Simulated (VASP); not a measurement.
# MoSeS in VASP: single point with r2SCAN

Aim: the single point of MoSeS with r2SCAN.

Program: VASP 6.6.1. These are calculated values, not measurements. Logs are shortened: lines on timing, memory, paths and dates and some standing lists are left out, and cuts for length are marked.

## Step 1: The cell of the first run

The cell holds a sheet with vacuum, 3 atoms: a = 3.176 Å, b = 3.176 Å, c = 19.236 Å, α = 90.00°, β = 90.00°, γ = 120.00°.

## Step 2: Single point, r2SCAN

File POSCAR:

```
MoSeS
1.0
    3.1756117173      0.0000000000      0.0000000000
   -1.5878058587      2.7501604198      0.0000000000
    0.0000000000      0.0000000000     19.2356540777
S Mo Se
1 1 1
Direct
    0.6666666667      0.3333333333      0.4158943578
    0.3333333333      0.6666666667      0.4955056931
    0.6666666667      0.3333333333      0.5841056422
```

File INCAR.step1:

```
SYSTEM = MoSeS
ALGO = Normal
DIPOL = 0.5 0.5 0.499
EDIFF = 1E-5
ENCUT = 440
GGA = PE
GGA_COMPAT = .False.
IDIPOL = 3
ISMEAR = 0
LASPH = .True.
LCHARG = .False.
LDIPOL = .True.
LREAL = .False.
LWAVE = .True.
NBANDS = 20
NELM = 120
NELMDL = -8
PREC = Accurate
SIGMA = 0.03
```

File INCAR.step2:

```
SYSTEM = MoSeS
ALGO = Normal
DIPOL = 0.5 0.5 0.499
EDIFF = 1E-6
ENCUT = 440
GGA_COMPAT = .False.
IDIPOL = 3
ISIF = 2
ISMEAR = 0
ISTART = 1
LASPH = .True.
LCHARG = .False.
LDIPOL = .True.
LMIXTAU = .True.
LREAL = .False.
LWAVE = .False.
METAGGA = R2SCAN
NBANDS = 20
NELM = 120
PREC = Accurate
SIGMA = 0.03
```

File KPOINTS:

```
k-points
0
Gamma
  12 12 1
  0 0 0
```

Potentials or basis: VASP PAW PBE potentials, release 64 (S, Mo_sv, Se).

Command:

```
> cat potpaw_PBE.64/S/POTCAR potpaw_PBE.64/Mo_sv/POTCAR potpaw_PBE.64/Se/POTCAR > POTCAR
> cp INCAR.step1 INCAR
> mpirun -np 1 vasp_std > vasp.out
> cp INCAR.step2 INCAR
> mpirun -np 1 vasp_std > vasp.out
```

OUTCAR:

```text
SYSTEM = MoSeS
   EDIFF = 1E-6
   ENCUT = 440
   ISIF = 2
   ISMEAR = 0
   ISTART = 1
   LASPH = .True.
   LREAL = .False.
   METAGGA = R2SCAN
   NELM = 120
   PREC = Accurate

 ion  position               nearest neighbor table
   1  0.667  0.333  0.416-   2 2.39   2 2.39   2 2.39
   2  0.333  0.667  0.496-   1 2.39   1 2.39   1 2.39   3 2.50   3 2.50   3 2.50
   3  0.667  0.333  0.584-   2 2.50   2 2.50   2 2.50

  LATTYP: Found a hexagonal cell.
 ALAT       =     3.1756117173
 C/A-ratio  =     6.0573066830

  Lattice vectors:

 A1 = (   3.1756117173,   0.0000000000,   0.0000000000)
 A2 = (  -1.5878058587,   2.7501604198,   0.0000000000)
 A3 = (   0.0000000000,   0.0000000000,  19.2356540777)

Analysis of symmetry for initial positions (statically):
=====================================================================
 Subroutine PRICEL returns:
 Original cell was already a primitive cell.

 Routine SETGRP: Setting up the symmetry group for a
 hexagonal supercell.

 Subroutine GETGRP returns: Found  6 space group operations
 (whereof  6 operations were pure point group operations)
 out of a pool of 24 trial point group operations.

The static configuration has the point symmetry C_3v.

Analysis of symmetry for dynamics (positions and initial velocities):
=====================================================================
 Subroutine PRICEL returns:
 Original cell was already a primitive cell.

 Routine SETGRP: Setting up the symmetry group for a
 hexagonal supercell.

 Subroutine GETGRP returns: Found  6 space group operations
 (whereof  6 operations were pure point group operations)
 out of a pool of 24 trial point group operations.

The dynamic configuration has the point symmetry C_3v.

 Subroutine INISYM returns: Found  6 space group operations
 (whereof  6 operations are pure point group operations),
 and found     1 'primitive' translations

----------------------------------------------------------------------------------------

                                     Primitive cell

  volume of cell :     167.9935

  direct lattice vectors                    reciprocal lattice vectors
     3.175611717  0.000000000  0.000000000     0.314899959  0.181807576  0.000000000
    -1.587805859  2.750160420  0.000000000     0.000000000  0.363615152  0.000000000
     0.000000000  0.000000000 19.235654078     0.000000000  0.000000000  0.051986795

  length of vectors
     3.175611717  3.175611717 19.235654078     0.363615152  0.363615152  0.051986795

  position of ions in fractional coordinates (direct lattice)
     0.666666667  0.333333333  0.415894358
[... 81 lines left out ...]
   ISYM   =      2    0-nonsym 1-usesym 2-fastsym
   POTIM  = 0.5000    time-step for ionic-motion
   TEBEG  =    0.0;   TEEND  =   0.0 temperature during run
   PSTRESS=    0.0 pullay stress
   NELECT =      26.0000    total number of electrons
   NUPDOWN=      -1.0000    fix difference up-down
   EMIN   =  10.00;   EMAX   =-10.00  energy-range for DOS
   EFERMI =   0.00;   METHOD = LEGACY
   ISMEAR =     0;   SIGMA  =   0.03  broadening in eV -4-tet -1-fermi 0-gaus
   EFERMI_NEDOS =   21; number of points for ismear=-14 and -15
   IALGO  =     38    algorithm
   IMIX   =      4    mixing-type and parameters
     AMIX     =   0.40;   BMIX     =  1.00
     AMIX_MAG =   1.60;   BMIX_MAG =  1.00
  volume/ion in A,a.u.               =      56.00       377.89
  Fermi-wavevector in a.u.,A,eV,Ry     =   0.878959  1.660991 10.511432  0.772568
  Thomas-Fermi vector in A             =   1.999117
   LORBIT       =      0    0 simple, 1 ext, 2 COOP (PROOUT), +10 PAW based schemes
   METAGGA = R2SCAN    functional components
   LHFCALC =     F    Hartree Fock is set to
   AEXX    =    0.0000 exact exchange contribution
   IVDW    =     0    specifies the selected vdW correction
   LEPSILON=     F    determine dielectric tensor
   LRPA    =     F    only Hartree local field effects (RPA)
 non-spin polarized calculation
 Gauss-broadening in eV      SIGMA  =   0.03
  energy-cutoff  :      440.00
  volume of cell :      167.99
 maximum number of plane-waves:      3617
 NGX is ok and might be reduce to    24
   NGX = 11   NGY = 11   NGZ = 65

 number of electron      26.0000000 magnetization

 dipolmoment           0.000000      0.000000     -0.035346 electrons x Angstroem

 Free energy of the ion-electron system (eV)
  ---------------------------------------------------
  ext. energy  EPLUGINS =         0.00000000
  ---------------------------------------------------
  free energy    TOTEN  =       -50.86530199 eV

  energy without entropy =      -50.86530199  energy(sigma->0) =      -50.86530199

 E-fermi :  -1.5069     XC(G=0):  -4.1722

 val. band max:       -1.7156409952   @ k =   0.3333   0.3333   0.0000
 cond. band min:       0.1641562348   @ k =   0.1667   0.1667   0.0000
 fundamental gap:      1.8797972301
 Fermi energy:        -1.5068653517

 k-point     1 :       0.0000    0.0000    0.0000
  band No.  band energies     occupation
      1     -64.4077      2.00000
      2     -37.8804      2.00000
      3     -37.6065      2.00000
      4     -37.6065      2.00000
      5     -16.8222      2.00000
      6     -15.4359      2.00000
[... 426 lines left out ...]
     19       6.0363      0.00000
     20       8.4012      0.00000

------------------------ aborting loop because EDIFF is reached ----------------------------------------

 vacuum level on the upper side and lower side of the slab       (xc-potential included)        -0.424         0.302

  FORCE on cell =-STRESS in cart. coord.  units (eV):
  Direction    XX          YY          ZZ          XY          YZ          ZX
  --------------------------------------------------------------------------------------
  -------------------------------------------------------------------------------------
  Total        2.4487287      2.4487287      0.6931491     -0.0000000      0.0000000      0.0000000
  in kB       23.3538710     23.3538710      6.6106608     -0.0000000      0.0000000      0.0000000
  external PRESSURE =      17.7728009 kB  Pullay stress =       0.0000000 kB

 VOLUME and BASIS-vectors are now :
 -----------------------------------------------------------------------------
  energy-cutoff  :      440.00
  volume of cell :      167.99
      direct lattice vectors                 reciprocal lattice vectors
     3.175611717  0.000000000  0.000000000     0.314899959  0.181807576  0.000000000
    -1.587805859  2.750160420  0.000000000     0.000000000  0.363615152  0.000000000
     0.000000000  0.000000000 19.235654078     0.000000000  0.000000000  0.051986795

 POSITION                                       TOTAL-FORCE (eV/Angst)
 -----------------------------------------------------------------------------------
      1.58781      0.91672      8.00000        -0.000000      0.000000     -0.237082
     -0.00000      1.83344      9.53138        -0.000000      0.000000      0.014102
      1.58781      0.91672     11.23565         0.000000     -0.000000      0.222980
 -----------------------------------------------------------------------------------
    total drift:                                0.000000     -0.000000     -0.000776

  FREE ENERGIE OF THE ION-ELECTRON SYSTEM (eV)
  ---------------------------------------------------
  free  energy   TOTEN  =       -50.8653019897 eV

  energy  without entropy=      -50.8653019897  energy(sigma->0) =      -50.86530199

 vacuum level on the upper side and lower side of the slab         3.679         4.426
```

Wall time 3.2 min (1 thread of Intel Xeon 8481C, shared host); peak memory 0.33 GiB.

Results:

```
Free energy            : -50.8653 eV
Largest force          : 0.237 eV/Å
Band gap on the k mesh : 1.88 eV (least direct gap 1.91 eV)
```

Forces on the atoms (eV/Å):
```
S    0.000  0.000 -0.237
Mo   0.000  0.000  0.014
Se   0.000  0.000  0.223
```

Caveat: the PAW data sets were made with another functional, which shifts forces and pressure a little.
